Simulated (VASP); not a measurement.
Input:

```
EuS
1.0
    0.00000     2.93793     2.93793
    2.93793     0.00000     2.93793
    2.93793     2.93793     0.00000
Eu S
1 1
Direct
  0.00000   0.00000   0.00000
  0.46596   0.53404   0.53404
```

Level of theory: PBE GGA, VASP's PBE PAW potentials (set 64) (plane waves; VASP). Run with 480 eV cut-off, 8×8×8 Γ-centred mesh, Gaussian smearing of 0.050 eV, potentials Eu_2 S.

The 4f electrons are frozen in the core of the lanthanide potential, so 4f levels, which can set the real gap, and their magnetism are missing.

Q: Give the force on each atom (eV/Å).

A: 
```
atom      Fx     Fy     Fz
----  ------  -----  -----
Eu1    0.692  0.000  0.000
S2    -0.692  0.000  0.000
```

Q: Give the stress tensor in GPa (positive for a compressed cell).

A: 
```
 2.84   0.00   0.00
 0.00  -0.31   0.00
 0.00   0.00  -0.31
```
The pressure is its mean diagonal, 0.74 GPa.

The compound is EuS in the rock salt structure. This cell was strained or had an atom moved on purpose.
